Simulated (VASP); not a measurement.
VASP runs on BaF$_{2}$ (space group Fm-3m) share one base input (LDA (Ceperley-Alder, Perdew-Zunger), plane waves, VASP's LDA PAW potentials (set 64)) and change the settings named in each case.

**POSCAR**
```
BaF2
1
    0.0000000000     3.0811140000     3.0811140000
    3.0811140000     0.0000000000     3.0811140000
    3.0811140000     3.0811140000     0.0000000000
Ba F
1 2
Direct
  0.0000000000   0.0000000000   0.0000000000
  0.2500000000   0.2500000000   0.2500000000
  0.7500000000   0.7500000000   0.7500000000
```

**INCAR**
```
SYSTEM = BaF2
PREC = Accurate
ENCUT = 400
EDIFF = 1E-6
NELM = 100
ALGO = Normal
LREAL = .FALSE.
LASPH = .TRUE.
ISMEAR = 0
SIGMA = 0.01
LMAXMIX = 4
LWAVE = .FALSE.
LCHARG = .FALSE.
ISIF = 2
```

**KPOINTS**
```
K-points
0
Gamma
  9 9 9
```

POTCAR, in this order: Ba_sv F (LDA.64 set). Program: vasp_std.

```csv
change,E(σ→0) (eV/atom),pressure (GPa),−TS (eV)
base run,-6.2160,-8.38,0.0000
"EDIFF = 1E-09, ENCUT = 560, KPOINTS 13×13×13 Γ-centred mesh",-6.2049,___,0.0000
"ISMEAR = 1, SIGMA = 0.272, KPOINTS 4×4×4 Γ-centred mesh",-6.2126,-8.53,0.0483
"EDIFF = 1E-03, ENCUT = 240, KPOINTS 3×3×3 Γ-centred mesh",-6.3463,-111.15,0.0000
"ENCUT = 320, KPOINTS 2×2×2 Γ-centred mesh",-6.2511,-32.30,0.0000
"EDIFF = 1E-03, ENCUT = 280, ISMEAR = -1, SIGMA = 0.272, KPOINTS 4×4×4 Γ-centred mesh shifted by (0.5, 0.5, 0.5)",-6.2631,-61.84,0.0000
"ENCUT = 200, GGA = PS, ISMEAR = -1, SIGMA = 0.5, KPOINTS 2×2×2 Γ-centred mesh, POTCAR Ba_sv F (PBE.64 set)",-5.4116,-191.00,-0.0098
"AEXX = 0.2, AGGAC = 0.81, AGGAX = 0.72, ALDAC = 0.19, GGA = B3, HFRCUT = -1, ISYM = 3, LHFCALC = .TRUE., PRECFOCK = Fast, KPOINTS 3×3×3 Γ-centred mesh, POTCAR Ba_sv F (PBE.64 set)",-6.7007,-2.07,0.0000
"AEXX = 0.25, GGA = PE, HFSCREEN = 0.2, ISYM = 3, LHFCALC = .TRUE., PRECFOCK = Fast, KPOINTS 2×2×2 Γ-centred mesh, POTCAR Ba_sv F (PBE.64 set)",-6.8191,-3.47,0.0000
```

Q: What belongs in the gaps?

A: 
- EDIFF = 1E-09, ENCUT = 560, KPOINTS 13×13×13 Γ-centred mesh, pressure (GPa): -2.32

Energies of different potentials or functionals have different zeros. The positive −TS under ISMEAR = 1 is an artefact of Methfessel-Paxton smearing in an insulator: the Fermi level landed at the top of the valence band, where some states are filled in part and others above 2. It is no physical entropy. Unless said otherwise, spin-orbit coupling is left out, though it shifts the bands of the heavy elements here. The pressures at 400 eV and below carry a Pulay error from the small basis, which makes them too negative. In the LDA runs it makes up most of the value even at 400 eV, and the hybrids' pressures at 400 eV may have the wrong sign, so none of these are physical pressures of the crystal.

Left out are runs that ran out of time, are held back, or changed the cell or the kind of run, fixed moments of cells without a moment, rows past the twelfth, gaps on odd meshes, pressures of charged cells and columns that move by less than the noise.

The structure comes from a computed database's BaF2 entry; how it stands against other phases isn't given here. The cell was not relaxed at this level, its lattice was scaled by up to 2.5 %.
